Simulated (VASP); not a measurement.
# W₁₂O: nudged elastic band

W₁₂O, slab, 13 atoms in the cell. LDA, nudged elastic band; PAW potentials W_sv, O (LDA set).

Path: O hops from a hollow site to the next hollow site of W(110); Moving images: 1.

## Input

INCAR.step1:
```
SYSTEM = W12O
PREC     = Normal         ! precision mode
ENCUT    = 400            ! plane-wave cutoff, eV
EDIFF    = 1E-6           ! SCF threshold, eV
ISMEAR   = 1              ! smearing method
SIGMA    = 0.1            ! smearing width, eV
LREAL    = .False.        ! projectors in reciprocal space
LASPH    = .True.         ! aspherical terms in the spheres
NELM     = 100            ! most SCF steps
ALGO     = Normal         ! electronic algorithm
LWAVE    = .False.        ! write WAVECAR
LCHARG   = .False.        ! write CHGCAR
GGA      = CA             ! functional
IBRION   = 2              ! ionic algorithm
NSW      = 100            ! ionic steps
ISIF     = 2              ! what is computed and relaxed
EDIFFG   = -0.02          ! ionic threshold
POTIM    = 0.5            ! step
KPAR     = 8             
```

INCAR.step3, as INCAR.step1 but for:
```
- IBRION = 2
- NSW = 100
- ISIF = 2
- EDIFFG = -0.02
- POTIM = 0.5
+ IBRION = 1
+ POTIM = 0.3
+ NSW = 200
+ EDIFFG = -0.05
+ SPRING = -5
+ IMAGES = 1
```

KPOINTS:
```
k-points
0
Gamma
  4 4 1
```

00/POSCAR:
```
W12O
1.0
    6.3293800000      0.0000000000      0.0000000000
    3.1646900000      4.4755475187      0.0000000000
    0.0000000000      0.0000000000     19.6455475187
W O
12 1
Selective dynamics
Direct
    0.0000000000      0.0000000000      0.3054127147  F F F
    0.5000000000      0.0000000000      0.3054127147  F F F
    0.0000000000      0.5000000000      0.3054127147  F F F
    0.5000000000      0.5000000000      0.3054127147  F F F
    0.7526210254      0.4979994386      0.4147488743  T T T
    0.2493795359      0.4979994386      0.4147488743  T T T
    0.7529847233      0.9940305533      0.4125099198  T T T
    0.2504871762      0.9990256477      0.4140740636  T T T
    0.0041649610      0.9918446523      0.5256952521  T T T
    0.5039903867      0.9918446523      0.5256952521  T T T
    0.9957376811      0.5085246379      0.5247280025  T T T
    0.5128527267      0.4742945466      0.5202019659  T T T
    0.1850611291      0.1298777418      0.5838448183  T T T
```

01/POSCAR:
```
W12O
1.0
    6.3293800000      0.0000000000      0.0000000000
    3.1646900000      4.4755475187      0.0000000000
    0.0000000000      0.0000000000     19.6455475187
W O
12 1
Selective dynamics
Direct
    0.0000000000      0.0000000000      0.3054127147  F F F
    0.5000000000      0.0000000000      0.3054127147  F F F
    0.0000000000      0.5000000000      0.3054127147  F F F
    0.5000000000      0.5000000000      0.3054127147  F F F
    0.7499990637      0.5000277638      0.4147482055  T T T
    0.2499731725      0.5000277638      0.4147482055  T T T
    0.7499849682      1.0000300636      0.4125046942  T T T
    0.2499916236      1.0000167527      0.4140733011  T T T
    0.0000675634      1.0000347155      0.5256925531  T T T
    0.4998977212      1.0000347155      0.5256925531  T T T
    0.9914074979      0.5171850041      0.5224656621  T T T
    0.5085177376      0.4829645249      0.5224543868  T T T
    0.2499709726      0.0000580547      0.5838350814  T T T
```

02/POSCAR:
```
W12O
1.0
    6.3293800000      0.0000000000      0.0000000000
    3.1646900000      4.4755475187      0.0000000000
    0.0000000000      0.0000000000     19.6455475187
W O
12 1
Selective dynamics
Direct
    0.0000000000      0.0000000000      0.3054127147  F F F
    0.5000000000      0.0000000000      0.3054127147  F F F
    0.0000000000      0.5000000000      0.3054127147  F F F
    0.5000000000      0.5000000000      0.3054127147  F F F
    0.7473771019      0.5020560891      0.4147475368  T T T
    0.2505668090      0.5020560891      0.4147475368  T T T
    0.7469852131      1.0060295738      0.4124994685  T T T
    0.2494960711      1.0010078578      0.4140725386  T T T
   -0.0040298342      1.0082247786      0.5256898541  T T T
    0.4958050556      1.0082247786      0.5256898541  T T T
    0.9870773148      0.5258453704      0.5202033217  T T T
    0.5041827484      0.4916345031      0.5247068077  T T T
    0.3148808162     -0.1297616324      0.5838253446  T T T
```

POSCAR.step1:
```
W12O
1.0
    6.3293800000      0.0000000000      0.0000000000
    3.1646900000      4.4755475187      0.0000000000
    0.0000000000      0.0000000000     19.6455475187
W O
12 1
Selective dynamics
Direct
    0.0000000000      0.0000000000      0.3054127147  F F F
    0.5000000000      0.0000000000      0.3054127147  F F F
    0.0000000000      0.5000000000      0.3054127147  F F F
    0.5000000000      0.5000000000      0.3054127147  F F F
   -0.2500000000      0.5000000000      0.4193201412  T T T
    0.2500000000      0.5000000000      0.4193201412  T T T
   -0.2500000000      1.0000000000      0.4193201412  T T T
    0.2500000000      1.0000000000      0.4193201412  T T T
    0.0000000000      0.0000000000      0.5332275677  T T T
    0.5000000000      0.0000000000      0.5332275677  T T T
    0.0000000000      0.5000000000      0.5332275677  T T T
    0.5000000000      0.5000000000      0.5332275677  T T T
    0.1875000000      0.1250000000      0.6117820449  T T T
```

POSCAR.step2:
```
W12O
1.0
    6.3293800000      0.0000000000      0.0000000000
    3.1646900000      4.4755475187      0.0000000000
    0.0000000000      0.0000000000     19.6455475187
W O
12 1
Selective dynamics
Direct
    0.0000000000      0.0000000000      0.3054127147  F F F
    0.5000000000      0.0000000000      0.3054127147  F F F
    0.0000000000      0.5000000000      0.3054127147  F F F
    0.5000000000      0.5000000000      0.3054127147  F F F
   -0.2500000000      0.5000000000      0.4193201412  T T T
    0.2500000000      0.5000000000      0.4193201412  T T T
   -0.2500000000      1.0000000000      0.4193201412  T T T
    0.2500000000      1.0000000000      0.4193201412  T T T
    0.0000000000      0.0000000000      0.5332275677  T T T
    0.5000000000      0.0000000000      0.5332275677  T T T
    0.0000000000      0.5000000000      0.5332275677  T T T
    0.5000000000      0.5000000000      0.5332275677  T T T
    0.3125000000     -0.1250000000      0.6117820449  T T T
```

Commands (each step's output is kept before the next begins):
```
cat potpaw_LDA.64/W_sv/POTCAR potpaw_LDA.64/O/POTCAR > POTCAR
cp INCAR.step1 INCAR
cp POSCAR.step1 POSCAR
mpirun -np 8 vasp_std > vasp.out
cp POSCAR.step2 POSCAR
mpirun -np 8 vasp_std > vasp.out
# 00 and 02 hold the relaxed ends; the images between are interpolated (pair-distance (IDPP))
cp INCAR.step3 INCAR
mpirun -np 8 vasp_std > vasp.out
```

## Result

- Barrier (eV): 0.240
- Barrier of the reverse step (eV): 0.240
- Energy of the second end over the first (eV): 0.000
- Top of the path (share of its length): 0.50
- Length of the path (Å): 1.19
- Steps of the band: 6
- Ionic steps, all stages: 46
- Electronic steps, all stages: 557

Energy along the relaxed band:

| Image | Distance along the path (Å) | Energy above the first end (eV) | Slope along the path (eV/Å) | Largest force across the path (eV/Å) |
|---|---|---|---|---|
| 0 | 0.000 | 0.000 | relaxed end |  |
| 1 | 0.594 | 0.240 | 0.000 | 0.031 |
| 2 | 1.188 | -0.000 | relaxed end |  |

The slab is body-centred cubic W(110), in-plane cell 6.33 × 5.48 Å, with 4 × 4 k points.

The two ends have the same energy within 0.01 eV.

Limits: the slab is thin and the surface cell small, so the value carries both errors; a single image in the middle can't show two humps with a dip between them, and says nothing of the springs.

VASP 6.6.1 took 1166 s on 8 cores (Intel Xeon Platinum 8488C (Sapphire Rapids)), a shared host.
